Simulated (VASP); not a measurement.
Input for VASP

POSCAR:
```
BAs
1
    0.0000000000     2.4378000000     2.4378000000
    2.4378000000     0.0000000000     2.4378000000
    2.4378000000     2.4378000000     0.0000000000
B As
1 1
Direct
 -0.0143572073   0.0143572073   0.0348675035
  0.2500000000   0.2500000000   0.2500000000
```

### INCAR
```
SYSTEM = BAs
PREC = Accurate
ENCUT = 520
EDIFF = 1E-6
NELM = 100
ALGO = Normal
LREAL = .FALSE.
LASPH = .TRUE.
ISMEAR = 0
SIGMA = 0.05
GGA = PE
LMAXMIX = 4
LWAVE = .FALSE.
LCHARG = .FALSE.
ISIF = 2
IBRION = 2
NSW = 2
EDIFFG = -0.01
```

### KPOINTS
```
Automatic mesh
0
Gamma
7 7 7
0 0 0
```

POTCAR, in this order: B As (PBE.64 set). Program: vasp_std.

Output

standard output:
```
 POSCAR found type information on POSCAR B As
 POSCAR found :  2 types and       2 ions
 Reading from existing POTCAR
 Reading from existing POTCAR
 LDA part: xc-table for (Slater+PW92), standard interpolation
 POSCAR, INCAR and KPOINTS ok, starting setup
 WAVECAR not read
 entering main loop
       N       E                     dE             d eps       ncg     rms          rms(c)
DAV:   1     0.126336788493E+02    0.12634E+02   -0.37611E+03  2760   0.863E+02
DAV:   2    -0.114517332232E+02   -0.24085E+02   -0.23420E+02  4032   0.105E+02
DAV:   3    -0.118005740905E+02   -0.34884E+00   -0.34884E+00  3104   0.170E+01
DAV:   4    -0.118012206730E+02   -0.64658E-03   -0.64658E-03  4288   0.767E-01
DAV:   5    -0.118012209130E+02   -0.23999E-06   -0.23999E-06  3088   0.104E-02    0.456E+00
DAV:   6    -0.113179888122E+02    0.48323E+00   -0.16818E+00  2856   0.646E+00    0.226E+00
DAV:   7    -0.112728663568E+02    0.45122E-01   -0.15342E-01  3992   0.244E+00    0.933E-01
DAV:   8    -0.112665125860E+02    0.63538E-02   -0.21496E-02  2872   0.101E+00    0.109E-01
DAV:   9    -0.112668192390E+02   -0.30665E-03   -0.64137E-04  3736   0.196E-01    0.601E-02
DAV:  10    -0.112670138522E+02   -0.19461E-03   -0.31752E-04  3200   0.130E-01    0.162E-02
DAV:  11    -0.112670196655E+02   -0.58133E-05   -0.12209E-05  4336   0.268E-02    0.121E-02
DAV:  12    -0.112670195473E+02    0.11821E-06   -0.26990E-06  2792   0.117E-02
   1 F= -.11267020E+02 E0= -.11267018E+02  d E =-.112670E+02
 bond charge predicted
       N       E                     dE             d eps       ncg     rms          rms(c)
DAV:   1    -0.113510277708E+02   -0.84008E-01   -0.12198E+01  2776   0.279E+01    0.686E-01
DAV:   2    -0.113673227645E+02   -0.16295E-01   -0.20636E-01  4232   0.382E+00    0.343E-01
DAV:   3    -0.113666321120E+02    0.69065E-03   -0.27737E-03  3024   0.367E-01    0.124E-01
DAV:   4    -0.113667008139E+02   -0.68702E-04   -0.46428E-04  3912   0.166E-01    0.270E-02
DAV:   5    -0.113667083571E+02   -0.75432E-05   -0.46890E-05  2824   0.531E-02    0.450E-03
DAV:   6    -0.113667090660E+02   -0.70892E-06   -0.24468E-06  3192   0.126E-02
   2 F= -.11366709E+02 E0= -.11366709E+02  d E =-.996895E-01
 trial-energy change:   -0.099690  1 .order   -0.104374   -0.361274    0.152525
```

**OUTCAR**
```
------------------------ aborting loop because EDIFF is reached ----------------------------------------
  FORCE on cell =-STRESS in cart. coord.  units (eV):
  Direction    XX          YY          ZZ          XY          YZ          ZX
  --------------------------------------------------------------------------------------
  Total       -0.7910034     -0.7676222     -0.7677936     -0.0934915     -0.2484738     -0.0916156
  in kB      -43.7385820    -42.4457169    -42.4551982     -5.1696169    -13.7393758     -5.0658909
  external PRESSURE =     -42.8798323 kB  Pullay stress =       0.0000000 kB
  volume of cell :       28.98
      direct lattice vectors                 reciprocal lattice vectors
     0.000000000  2.437800000  2.437800000    -0.205102962  0.205102962  0.205102962
     2.437800000  0.000000000  2.437800000     0.205102962 -0.205102962  0.205102962
     2.437800000  2.437800000  0.000000000     0.205102962  0.205102962 -0.205102962
  FREE ENERGIE OF THE ION-ELECTRON SYSTEM (eV)
  ---------------------------------------------------
  free  energy   TOTEN  =       -11.3667090660 eV

  energy  without entropy=      -11.3667090660  energy(sigma->0) =      -11.36670907
```
(Selected blocks of OUTCAR.)

Question: From input and log, find the fault in this run and mend it.

Answer: The cause: NSW is too small for the relaxation to finish. The run did not converge; its last values are not results. Against the sound run, the energy per atom (σ→0) rises by 0.013 eV/atom; the pressure goes up by 0.19 GPa; the band gap drops by 0.48 eV. To mend it, set NSW = 40.

The mended run (PBE GGA, plane waves, VASP's PBE PAW potentials (set 64)) converges, and its OSZICAR ends with
```
   6 F= -.11392421E+02 E0= -.11392421E+02  d E =-.305337E-04
```

The compound is BAs in the zinc blende structure. In the starting cell atoms are displaced from their ideal sites.
